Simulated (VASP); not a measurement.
# KLiBr2 (alpha-NaFeO2 type (invented)) (R-3m) in VASP: single point with r2SCAN

Aim: the single point of KLiBr2 (alpha-NaFeO2 type (invented)) with r2SCAN.

Everything below comes from runs of VASP 6.6.1. Logs are shortened: lines on timing, memory, paths and dates and some standing lists are left out, and cuts for length are marked.

### 1 The cell of the first run

It takes space group R-3m (No. 166, trigonal). Conventional cell: a = 4.166 Å, b = 4.166 Å, c = 21.357 Å, α = 90.00°, β = 90.00°, γ = 120.00°. Within 3.7 Å of Li (site symmetry -3m) lie 6 Br at 2.81 Å. Within 4.3 Å of K (site symmetry -3m) lie 6 Br at 3.19 Å and 6 K at 4.17 Å and 6 Li at 4.30 Å. Br (site symmetry 3m) has 3 Li at 2.81 Å and 3 K at 3.19 Å and 3 Br at 3.78 Å within 3.8 Å.

### 2 Single point, r2SCAN

The input, POSCAR:

```
KLiBr2
1.0
    2.0831389144      1.2027006433      7.1189572739
   -2.0831389144      1.2027006433      7.1189572739
    0.0000000000     -2.4054017956      7.1189571879
Li K Br
1 1 2
Direct
    1.0000000000      0.0000000000      0.0000000000
    0.5000000000      0.5000000000      0.5000000000
    0.2649708044      0.2649708044      0.2649708044
    0.7350291956      0.7350291956      0.7350291956
```

The input, INCAR.step1:

```
PREC = Accurate ; ENCUT = 520
ISMEAR = 0 ; SIGMA = 0.01
LREAL = False ; LASPH = True
NELM = 80 ; NBANDS = 21
GGA = PE ; ALGO = Normal
EDIFF = 1E-4 ; LWAVE = True
LCHARG = False
```

The input, INCAR.step2:

```
PREC = Accurate ; ENCUT = 520
EDIFF = 1E-7 ; ISMEAR = 0
SIGMA = 0.01 ; LREAL = False
LASPH = True ; NELM = 80
ALGO = Normal ; ISIF = 2
LWAVE = False ; LCHARG = False
METAGGA = R2SCAN ; LMIXTAU = True
NBANDS = 21 ; ISTART = 1
```

The input, KPOINTS:

```
regular mesh
0
Gamma
  6 6 6
```

Potentials or basis: VASP PAW PBE potentials, release 64 (Li_sv, K_sv, Br).

Started as:

```sh
$ cat potpaw_PBE.64/Li_sv/POTCAR potpaw_PBE.64/K_sv/POTCAR potpaw_PBE.64/Br/POTCAR > POTCAR
$ cp INCAR.step1 INCAR
$ mpirun -np 1 vasp_std > vasp.out
$ cp INCAR.step2 INCAR
$ mpirun -np 1 vasp_std > vasp.out
```

OUTCAR:

```text
PREC = Accurate
   ENCUT = 520
   EDIFF = 1E-7
   ISMEAR = 0
   LREAL = False
   LASPH = True
   NELM = 80
   ISIF = 2
   METAGGA = R2SCAN
   ISTART = 1

 ion  position               nearest neighbor table
   1  0.000  0.000  0.000-
   2  0.500  0.500  0.500-   3 3.19   4 3.19   3 3.19   3 3.19   4 3.19   4 3.19
   3  0.265  0.265  0.265-   2 3.19   2 3.19   2 3.19
   4  0.735  0.735  0.735-   2 3.19   2 3.19   2 3.19

  LATTYP: Found a trigonal (rhomboedric) cell.
 ALAT       =     7.5143535478
 COS(alpha) =     0.8462966935

  Lattice vectors:

 A1 = (   2.0831389144,   1.2027006433,   7.1189572739)
 A2 = (  -2.0831389144,   1.2027006433,   7.1189572739)
 A3 = (   0.0000000000,  -2.4054017956,   7.1189571879)

Analysis of symmetry for initial positions (statically):
=====================================================================
 Subroutine PRICEL returns:
 Original cell was already a primitive cell.

 Routine SETGRP: Setting up the symmetry group for a
 trigonal (rhombohedral) supercell.

 Subroutine GETGRP returns: Found 12 space group operations
 (whereof 12 operations were pure point group operations)
 out of a pool of 12 trial point group operations.

The static configuration has the point symmetry D_3d.

Analysis of symmetry for dynamics (positions and initial velocities):
=====================================================================
 Subroutine PRICEL returns:
 Original cell was already a primitive cell.

 Routine SETGRP: Setting up the symmetry group for a
 trigonal (rhombohedral) supercell.

 Subroutine GETGRP returns: Found 12 space group operations
 (whereof 12 operations were pure point group operations)
 out of a pool of 12 trial point group operations.

The dynamic configuration has the point symmetry D_3d.

 Subroutine INISYM returns: Found 12 space group operations
 (whereof 12 operations are pure point group operations),
 and found     1 'primitive' translations

----------------------------------------------------------------------------------------

                                     Primitive cell

  volume of cell :     107.0147

  direct lattice vectors                    reciprocal lattice vectors
     2.083138914  1.202700643  7.118957274     0.240022399  0.138576996  0.046823340
    -2.083138914  1.202700643  7.118957274    -0.240022399  0.138576996  0.046823340
     0.000000000 -2.405401796  7.118957188     0.000000000 -0.277153995  0.046823330

  length of vectors
     7.514353548  7.514353548  7.514353548     0.281081413  0.281081413  0.281081413

  position of ions in fractional coordinates (direct lattice)
     0.000000000  0.000000000  0.000000000
     0.500000000  0.500000000  0.500000000
     0.264970804  0.264970804  0.264970804
     0.735029196  0.735029196  0.735029196

  ion indices of the primitive-cell ions
   primitive index   ion index
                 1           1
                 2           2
                 3           3
                 4           4

----------------------------------------------------------------------------------------

 KPOINTS: regular mesh

Automatic generation of k-mesh.
 Grid dimensions read from file:
 generate k-points for:    6    6    6

 Generating k-lattice:

  Cartesian coordinates                     Fractional coordinates (reciprocal lattice)
     0.040003733  0.023096166  0.007803890     0.166666667  0.000000000  0.000000000
    -0.040003733  0.023096166  0.007803890     0.000000000  0.166666667  0.000000000
     0.000000000 -0.046192332  0.007803888     0.000000000  0.000000000  0.166666667

  Length of vectors
     0.046846902  0.046846902  0.046846902

  Shift w.r.t. Gamma in fractional coordinates (k-lattice)
     0.000000000  0.000000000  0.000000000

 Subroutine IBZKPT returns following result:
 ===========================================

 Found     32 irreducible k-points:

 Following reciprocal coordinates:
            Coordinates               Weight
  0.000000  0.000000  0.000000      1.000000
  0.166667 -0.000000  0.000000      6.000000
  0.333333 -0.000000  0.000000      6.000000
  0.500000 -0.000000  0.000000      3.000000
  0.166667  0.166667  0.000000      6.000000
  0.333333  0.166667  0.000000     12.000000
[... 16 lines left out ...]
  0.500000  0.500000  0.166667      6.000000
 -0.333333  0.500000  0.166667     12.000000
 [... further k-points ...]
   k-points           NKPTS =     32   k-points in BZ     NKDIM =     32   number of bands    NBANDS=     21
   number of dos      NEDOS =    301   number of ions     NIONS =      4
   total plane-waves  NPLWV = 175616
   dimension x,y,z NGX =    56 NGY =   56 NGZ =   56
   dimension x,y,z NGXF=   112 NGYF=  112 NGZF=  112
   ions per type =               1   1   2
   NGX,Y,Z   is equivalent  to a cutoff of  12.39, 12.39, 12.39 a.u.
   NGXF,Y,Z  is equivalent  to a cutoff of  24.78, 24.78, 24.78 a.u.
 SYSTEM =  unknown system
   PREC   = accura    normal or accurate (medium, high low for compatibility)
   ISTART =      1    job   : 0-new  1-cont  2-samecut
   ICHARG =      0    charge: 1-file 2-atom 10-const
   ISPIN  =      1    spin polarized calculation?
   LNONCOLLINEAR =      F non collinear calculations
   LSORBIT =      F    spin-orbit coupling
   LASPH  =      T    aspherical Exc in radial PAW
   ENCUT  =  520.0 eV  38.22 Ry    6.18 a.u.  13.97 13.97 13.97*2*pi/ulx,y,z
   NELM   =     80;   NELMIN=  2; NELMDL=  0     # of ELM steps
   EDIFF  = 0.1E-06   stopping-criterion for ELM
   LREAL  =      F    real-space projection
   EDIFFG = 0.1E-05   stopping-criterion for IOM
   NSW    =      0    number of steps for IOM
   IBRION =     -1    ionic relax: 0-MD 1-quasi-New 2-CG
   NFREE  =      0    steps in history (QN), initial steepest desc. (CG)
   ISIF   =      2    stress and relaxation
   ISYM   =      2    0-nonsym 1-usesym 2-fastsym
   POTIM  = 0.5000    time-step for ionic-motion
   TEBEG  =    0.0;   TEEND  =   0.0 temperature during run
   PSTRESS=    0.0 pullay stress
   NELECT =      26.0000    total number of electrons
   NUPDOWN=      -1.0000    fix difference up-down
   EMIN   =  10.00;   EMAX   =-10.00  energy-range for DOS
   EFERMI =   0.00;   METHOD = LEGACY
   ISMEAR =     0;   SIGMA  =   0.01  broadening in eV -4-tet -1-fermi 0-gaus
   EFERMI_NEDOS =   21; number of points for ismear=-14 and -15
   IALGO  =     38    algorithm
   IMIX   =      4    mixing-type and parameters
     AMIX     =   0.40;   BMIX     =  1.00
     AMIX_MAG =   1.60;   BMIX_MAG =  1.00
  volume/ion in A,a.u.               =      26.75       180.54
  Fermi-wavevector in a.u.,A,eV,Ry     =   1.021531  1.930413 14.198021  1.043525
  Thomas-Fermi vector in A             =   2.155161
   LORBIT       =      0    0 simple, 1 ext, 2 COOP (PROOUT), +10 PAW based schemes
   METAGGA = R2SCAN    functional components
   LHFCALC =     F    Hartree Fock is set to
   AEXX    =    0.0000 exact exchange contribution
   IVDW    =     0    specifies the selected vdW correction
   LEPSILON=     F    determine dielectric tensor
   LRPA    =     F    only Hartree local field effects (RPA)
 non-spin polarized calculation
 Gauss-broadening in eV      SIGMA  =   0.01
  energy-cutoff  :      520.00
  volume of cell :      107.01
 maximum number of plane-waves:      2924
   NGX = 27   NGY = 27   NGZ = 27

 number of electron      26.0000005 magnetization

 Free energy of the ion-electron system (eV)
  ---------------------------------------------------
  ext. energy  EPLUGINS =         0.00000000
  ---------------------------------------------------
  free energy    TOTEN  =       -42.18596845 eV

  energy without entropy =      -42.18596845  energy(sigma->0) =      -42.18596845

 E-fermi :  -0.7850     XC(G=0):  -8.4345

 val. band max:       -0.9664237769   @ k =   0.0000   0.0000   0.0000
 cond. band min:       4.2695758188   @ k =   0.0000   0.0000   0.0000
 fundamental gap:      5.2359995957
 Fermi energy:        -0.7850314877

 k-point     1 :       0.0000    0.0000    0.0000
  band No.  band energies     occupation
      1     -46.6289      2.00000
      2     -30.0959      2.00000
      3     -14.3224      2.00000
      4     -14.2234      2.00000
      5     -12.7952      2.00000
      6     -12.7952      2.00000
[... 13 lines left out ...]
     20       8.4752      0.00000
     21       9.1032      0.00000

 k-point     2 :       0.1667   -0.0000    0.0000
  band No.  band energies     occupation
      1     -46.6289      2.00000
      2     -30.0922      2.00000
      3     -14.2966      2.00000
      4     -14.1534      2.00000
      5     -12.8066      2.00000
      6     -12.8026      2.00000
[... 13 lines left out ...]
     20       8.8410      0.00000
     21       9.3749      0.00000

 k-point     3 :       0.3333   -0.0000    0.0000
  band No.  band energies     occupation
      1     -46.6287      2.00000
      2     -30.0848      2.00000
      3     -14.1994      2.00000
      4     -14.0558      2.00000
      5     -12.8294      2.00000
      6     -12.8233      2.00000
[... 13 lines left out ...]
     20       9.5155      0.00000
     21       9.6443      0.00000

 k-point     4 :       0.5000   -0.0000    0.0000
  band No.  band energies     occupation
      1     -46.6287      2.00000
      2     -30.0811      2.00000
      3     -14.1228      2.00000
      4     -14.0330      2.00000
      5     -12.8552      2.00000
      6     -12.8407      2.00000
[... 13 lines left out ...]
     20       9.1007      0.00000
     21      10.0887      0.00000

 k-point     5 :       0.1667    0.1667    0.0000
  band No.  band energies     occupation
      1     -46.6288      2.00000
      2     -30.0922      2.00000
      3     -14.3204      2.00000
      4     -14.1257      2.00000
      5     -12.8067      2.00000
      6     -12.8017      2.00000
[... 13 lines left out ...]
     20       8.4991      0.00000
     21       9.1428      0.00000
[... 382 lines left out ...]
     20       9.4845      0.00000
     21       9.8315      0.00000

 k-point    22 :      -0.1667    0.3333    0.1667
  band No.  band energies     occupation
      1     -46.6287      2.00000
      2     -30.0811      2.00000
      3     -14.1775      2.00000
      4     -13.9676      2.00000
      5     -12.8516      2.00000
      6     -12.8167      2.00000
[... 13 lines left out ...]
     20       9.5918      0.00000
     21       9.9432      0.00000

 k-point    23 :       0.5000    0.5000    0.1667
  band No.  band energies     occupation
      1     -46.6287      2.00000
      2     -30.0848      2.00000
      3     -14.2488      2.00000
      4     -14.0006      2.00000
      5     -12.8295      2.00000
      6     -12.8097      2.00000
[... 13 lines left out ...]
     20       9.4071      0.00000
     21       9.5883      0.00000

 k-point    24 :      -0.3333    0.5000    0.1667
  band No.  band energies     occupation
      1     -46.6287      2.00000
      2     -30.0811      2.00000
      3     -14.1543      2.00000
      4     -13.9999      2.00000
      5     -12.8535      2.00000
      6     -12.8058      2.00000
[... 13 lines left out ...]
     20       9.5060      0.00000
     21      10.1943      0.00000

 [... further k-points ...]
[... 5 lines left out ...]
  --------------------------------------------------------------------------------------
  -------------------------------------------------------------------------------------
  Total        0.4229518      0.4229518      0.5494034      0.0000000     -0.0000000      0.0000000
  in kB        6.3322488      6.3322488      8.2254270      0.0000000     -0.0000000      0.0000000
  external PRESSURE =       6.9633082 kB  Pullay stress =       0.0000000 kB

 VOLUME and BASIS-vectors are now :
 -----------------------------------------------------------------------------
  energy-cutoff  :      520.00
  volume of cell :      107.01
      direct lattice vectors                 reciprocal lattice vectors
     2.083138914  1.202700643  7.118957274     0.240022399  0.138576996  0.046823340
    -2.083138914  1.202700643  7.118957274    -0.240022399  0.138576996  0.046823340
     0.000000000 -2.405401796  7.118957188     0.000000000 -0.277153995  0.046823330

 POSITION                                       TOTAL-FORCE (eV/Angst)
 -----------------------------------------------------------------------------------
      0.00000      0.00000      0.00000         0.000000      0.000000      0.000000
      0.00000     -0.00000     10.67844         0.000000      0.000000      0.000000
      0.00000     -0.00000      5.65895         0.000000      0.000000     -0.018509
      0.00000     -0.00000     15.69792         0.000000     -0.000000      0.018509
 -----------------------------------------------------------------------------------
    total drift:                                0.000000     -0.000000      0.000000

  FREE ENERGIE OF THE ION-ELECTRON SYSTEM (eV)
  ---------------------------------------------------
  free  energy   TOTEN  =       -42.1859684489 eV

  energy  without entropy=      -42.1859684489  energy(sigma->0) =      -42.18596845
```

Run time: 26 min. Hardware: 1 thread of Intel Xeon Platinum 8175M at 2.50GHz (Skylake/Cascade Lake), shared host; peak memory 0.49 GiB.

What came out:

```yaml
Free_energy: -42.1860 eV
Largest_force: 0.019 eV/Å
Band_gap_on_the_k_mesh: 5.24 eV
```

Forces in eV/Å, atoms in the order of the input:
```
Li   0.000  0.000  0.000
K    0.000  0.000  0.000
Br   0.000  0.000 -0.019
Br   0.000  0.000  0.019
```

Caveat: the cutoff is under 1.25 times the usual one of these potentials, so pressure, stress and relaxed cells hold a basis-set (Pulay) error; the PAW data sets were made with another functional, which shifts forces and pressure a little. A k mesh can miss the band edges.
